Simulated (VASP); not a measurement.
**A VASP study of Ba2NiTeO6 (PBEsol + U): structure first, properties next**

Aim: relax Ba2NiTeO6, then compute properties on the relaxed cell. The steps: full relaxation (PBEsol + U), single point with fields (PBEsol + U), bands along the symmetry lines (PBEsol + U) and density of states (PBEsol + U). The start is a cell from a database of measured crystal structures.

Method: PBEsol, DFT+U (Ni d 4 eV), spin-polarised from an antiferromagnetic start; plane waves and PAW (Ba_sv, Ni, Te, O), in VASP 6.6.1.

## 1. Set-up

Before any relaxation, the start is as follows. It takes space group R-3m (No. 166, trigonal). Conventional cell: a = 5.797 Å, b = 5.797 Å, c = 28.595 Å, α = 90.00°, β = 90.00°, γ = 120.00°. Ba has 12 O at 2.84 to 3.09 Å nearest. Ba has 12 O at 2.90 to 2.95 Å nearest. Nearest to Ni lie 6 O at 2.01 to 2.17 Å. Te has 6 O at 1.93 Å nearest. Nearest to Te lie 6 O at 1.93 Å. Nearest to O lie 1 Te at 1.93 Å and 1 Ni at 2.17 Å and 4 Ba at 2.84 to 2.94 Å. Farther neighbours and most contacts between anions are not listed.

## 2. Full relaxation (PBEsol + U)

The start need not lie at this functional's minimum. ISIF = 3 frees volume, shape and positions, and EDIFFG sets the threshold on forces and stress at which the search stops. PBEsol restores the gradient expansion of exchange and is tuned for the cells of solids. A Hubbard U penalises fractional filling of the localised shell, which semilocal functionals favour.

File INCAR:

```
SYSTEM = Ba2NiTeO6
PREC = Accurate
ENCUT = 520
EDIFF = 1E-06
NELM = 100
ISMEAR = 0
SIGMA = 0.05
LREAL = .FALSE.
ALGO = Normal
GGA = PS
NBANDS = 102
ISPIN = 2
MAGMOM = 0 0 0 0 1 -1 0 0 0 0 0 0 0 0 0 0 0 0 0 0
LDAU = .TRUE.
LDAUTYPE = 2
LDAUL = -1 2 -1 -1
LDAUU = 0 4 0 0
LDAUJ = 0 0 0 0
LDAUPRINT = 1
LASPH = .TRUE.
LMAXMIX = 4
LORBIT = 11
LWAVE = .FALSE.
LCHARG = .FALSE.
KPAR = 8
IBRION = 2
NSW = 60
ISIF = 3
EDIFFG = -0.01
```

File POSCAR:

```
Ba2NiTeO6
1.0
   -2.8985000000      5.0203492657      0.0000000000
    2.8985000000      5.0203492657      0.0000000000
   -2.8985000000     -1.6734497552     -9.5316633333
Ba Ni Te O
4 2 2 12
Direct
    0.2839600000      0.4320800000      0.1481200000
    0.7160400000      0.5679200000      0.8518800000
    0.1264600000      0.7470800000      0.6206200000
    0.8735400000      0.2529200000      0.3793800000
    0.4055000000      0.1890000000      0.7835000000
    0.5945000000      0.8110000000      0.2165000000
    0.5000000000      0.0000000000      0.5000000000
    0.0000000000      0.0000000000      0.0000000000
    0.1533000000      0.2344000000      0.6221000000
    0.6123000000      0.2344000000      0.6221000000
    0.6123000000      0.7754000000      0.6221000000
    0.8467000000      0.7656000000      0.3779000000
    0.3877000000      0.2246000000      0.3779000000
    0.3877000000      0.7656000000      0.3779000000
    0.2735000000      0.9220000000      0.1175000000
    0.8045000000      0.9220000000      0.1175000000
    0.8045000000      0.3910000000      0.1175000000
    0.7265000000      0.0780000000      0.8825000000
    0.1955000000      0.6090000000      0.8825000000
    0.1955000000      0.0780000000      0.8825000000
```

File KPOINTS:

```
Automatic mesh
0
Gamma
6 6 6
0 0 0
```

Potentials, in the order of the species: Ba_sv, Ni, Te and O (PBE family, release 64).

Command:

```bash
> mpirun -np 8 vasp_std
```

Output:

```text
[banner, memory and clock lines left out]
running    8 mpi-ranks, on    1 nodes
 distrk:  each k-point on    1 cores,    8 groups
 distr:  one band on    1 cores,    1 groups

 POSCAR found type information on POSCAR BaNiTeO
 POSCAR found :  4 types and      20 ions
|                                                                             |
|           W    W    AA    RRRRR   N    N  II  N    N   GGGG   !!!           |
|           W    W   A  A   R    R  NN   N  II  NN   N  G    G  !!!           |
|           W    W  A    A  R    R  N N  N  II  N N  N  G       !!!           |
|           W WW W  AAAAAA  RRRRR   N  N N  II  N  N N  G  GGG   !            |
|           WW  WW  A    A  R   R   N   NN  II  N   NN  G    G                |
|           W    W  A    A  R    R  N    N  II  N    N   GGGG   !!!           |
|                                                                             |
|     For optimal performance we recommend to set                             |
|       NCORE = 2 up to number-of-cores-per-socket                            |
|     NCORE specifies how many cores store one orbital (NPAR=cpu/NCORE).      |
|     This setting can greatly improve the performance of VASP for DFT.       |
|     The default, NCORE=1 might be grossly inefficient on modern             |
|     multi-core architectures or massively parallel machines. Do your        |
|     Unfortunately you need to use the default for GW and RPA                |
|     calculations (for HF NCORE is supported but not extensively tested      |
|     yet).                                                                   |
|                                                                             |

|                                                                             |
|               ----> ADVICE to this user running VASP <----                  |
|                                                                             |
|     You have a (more or less) 'large supercell' and for larger cells it     |
|     might be more efficient to use real-space projection operators.         |
|     Therefore, try LREAL= Auto in the INCAR file.                           |
|     Mind: For very accurate calculation, you might also keep the            |
|     reciprocal projection scheme (i.e. LREAL=.FALSE.).                      |
|                                                                             |

|                                                                             |
|               ----> ADVICE to this user running VASP <----                  |
|                                                                             |
|     You enforced a specific xc type in the INCAR file but a different       |
|     [... a line on the potential file left out ...]
|     I HOPE YOU KNOW WHAT YOU ARE DOING!                                     |
|                                                                             |

 LDA part: xc-table for (Slater+PW92), standard interpolation
 POSCAR, INCAR and KPOINTS ok, starting setup
 FFT: planning ... GRIDC
 FFT: planning ... GRID_SOFT
 FFT: planning ... GRID
 WAVECAR not read
 entering main loop
       N       E                     dE             d eps       ncg     rms          rms(c)
DAV:   1     0.142910503085E+04    0.14291E+04   -0.65533E+04 13056   0.141E+03
DAV:   2     0.484923112992E+02   -0.13806E+04   -0.12507E+04 14416   0.372E+02
DAV:   3    -0.131711242470E+03   -0.18020E+03   -0.17270E+03 14802   0.146E+02
DAV:   4    -0.141505606065E+03   -0.97944E+01   -0.96312E+01 16888   0.327E+01
DAV:   5    -0.141970148814E+03   -0.46454E+00   -0.46315E+00 19738   0.710E+00    0.499E+01
DAV:   6    -0.126613198308E+03    0.15357E+02   -0.11366E+02 19544   0.642E+01    0.397E+01
DAV:   7    -0.124913660583E+03    0.16995E+01   -0.25924E+01 17800   0.591E+01    0.169E+01
DAV:   8    -0.125743865512E+03   -0.83020E+00   -0.58765E+00 17904   0.932E+00    0.894E+00
DAV:   9    -0.125602178547E+03    0.14169E+00   -0.62755E-01 19184   0.143E+01    0.502E+00
DAV:  10    -0.125655516059E+03   -0.53338E-01   -0.32462E-01 18856   0.380E+00    0.237E+00
DAV:  11    -0.125651236522E+03    0.42795E-02   -0.14375E-01 17712   0.494E+00    0.560E-01
DAV:  12    -0.125652133268E+03   -0.89675E-03   -0.12972E-02 18408   0.905E-01    0.272E-01
DAV:  13    -0.125652372990E+03   -0.23972E-03   -0.21925E-03 19456   0.272E-01    0.127E-01
DAV:  14    -0.125652427903E+03   -0.54913E-04   -0.36739E-04 18752   0.311E-01    0.445E-02
DAV:  15    -0.125652443982E+03   -0.16079E-04   -0.22593E-04 17456   0.101E-01    0.240E-02
DAV:  16    -0.125652446448E+03   -0.24666E-05   -0.20071E-05 16760   0.159E-02    0.134E-02
DAV:  17    -0.125652446560E+03   -0.11169E-06   -0.89600E-07 11024   0.796E-03
   1 F= -.12565245E+03 E0= -.12565245E+03  d E =-.125652E+03  mag=     0.0000
 curvature:   0.00 expect dE= 0.000E+00 dE for cont linesearch  0.000E+00
 trial: gam= 0.00000 g(F)=  0.122E+00 g(S)=  0.219E-02 ort = 0.000E+00 (trialstep = 0.100E+01)
 search vector abs. value=  0.124E+00
 bond charge predicted
       N       E                     dE             d eps       ncg     rms          rms(c)
DAV:   1    -0.125628612245E+03    0.23834E-01   -0.30915E+01 13056   0.182E+01    0.324E+00
DAV:   2    -0.125698440309E+03   -0.69828E-01   -0.83783E-01 19376   0.585E+00    0.152E+00
DAV:   3    -0.125697098221E+03    0.13421E-02   -0.43099E-02 18508   0.216E+00    0.918E-01
DAV:   4    -0.125696077259E+03    0.10210E-02   -0.73038E-03 16520   0.304E-01    0.430E-01
DAV:   5    -0.125695595697E+03    0.48156E-03   -0.19820E-03 20960   0.518E-01    0.106E-01
DAV:   6    -0.125695664165E+03   -0.68468E-04   -0.95295E-04 19324   0.259E-01    0.738E-02
DAV:   7    -0.125695663803E+03    0.36165E-06   -0.90841E-05 19152   0.481E-02    0.452E-02
DAV:   8    -0.125695654469E+03    0.93347E-05   -0.30232E-05 18424   0.595E-02    0.148E-02
DAV:   9    -0.125695654225E+03    0.24339E-06   -0.81653E-06 18068   0.175E-02
   2 F= -.12569565E+03 E0= -.12569565E+03  d E =-.432077E-01  mag=     0.0000
[... from here on, the cycles between the ionic steps are left out ...]
   3 F= -.12569962E+03 E0= -.12569962E+03  d E =-.471765E-01  mag=     0.0000
   4 F= -.12571341E+03 E0= -.12571341E+03  d E =-.137906E-01  mag=    -0.0000
   5 F= -.12571450E+03 E0= -.12571450E+03  d E =-.148747E-01  mag=     0.0000
   6 F= -.12571716E+03 E0= -.12571716E+03  d E =-.266094E-02  mag=    -0.0000
   7 F= -.12571848E+03 E0= -.12571848E+03  d E =-.398437E-02  mag=     0.0000
   8 F= -.12571941E+03 E0= -.12571941E+03  d E =-.925193E-03  mag=    -0.0000
   9 F= -.12571942E+03 E0= -.12571942E+03  d E =-.937924E-03  mag=    -0.0000
  10 F= -.12571969E+03 E0= -.12571969E+03  d E =-.270755E-03  mag=    -0.0000
  11 F= -.12571970E+03 E0= -.12571970E+03  d E =-.275450E-03  mag=    -0.0000
 curvature:  -1.02 expect dE=-0.349E-03 dE for cont linesearch -0.101E-05
 trial: gam= 0.69063 g(F)=  0.264E-03 g(S)=  0.796E-04 ort = 0.264E-04 (trialstep = 0.112E+01)
 search vector abs. value=  0.714E-03
 bond charge predicted
       N       E                     dE             d eps       ncg     rms          rms(c)
DAV:   1    -0.125719580072E+03    0.11639E-03   -0.14834E-01 13056   0.131E+00    0.158E-01
DAV:   2    -0.125719939129E+03   -0.35906E-03   -0.42891E-03 16176   0.269E-01    0.755E-02
DAV:   3    -0.125719930499E+03    0.86305E-05   -0.12146E-04 19972   0.757E-02    0.434E-02
DAV:   4    -0.125719924630E+03    0.58693E-05   -0.26933E-05 17856   0.271E-02    0.243E-02
DAV:   5    -0.125719922405E+03    0.22249E-05   -0.86975E-06 16884   0.129E-02    0.765E-03
DAV:   6    -0.125719922240E+03    0.16481E-06   -0.19114E-06 11360   0.738E-03
  12 F= -.12571992E+03 E0= -.12571992E+03  d E =-.226683E-03  mag=     0.0000
 trial-energy change:   -0.000227  1 .order   -0.000223   -0.000405   -0.000042
 step:   1.2501(harm=  1.2501)  dis= 0.00294  next Energy=  -125.719922 (dE=-0.226E-03)
 reached required accuracy - stopping structural energy minimisation
```

The job ended after 24 min (8 MPI ranks of AMD EPYC 9R45, shared host; peak memory 12 GiB; 2.9 h of CPU time).

Lines that name or quote the potential files are left out of all logs, and their timing lines are given in words.

(Continued in part 2 of 5.)

[Lines on the potential files, build, host, timing and source positions are cut from VASP's logs without a mark.]

[Logs are printed without paths, hosts, clocks, repeated set-up lines and the standing remarks that a program may print on its own settings, such as how far it seeks lower states.]

[Hosts, paths, dates, database ids (printed as entryN), source tags and the programs' standing remarks are cut or masked in the printed files.]

[A measured line is paired with the nearest computed mode of its activity, which favours agreement.]

[In band tables of VASP the shares of atoms and orbitals are scaled to a sum of 1 inside the atoms' spheres.]
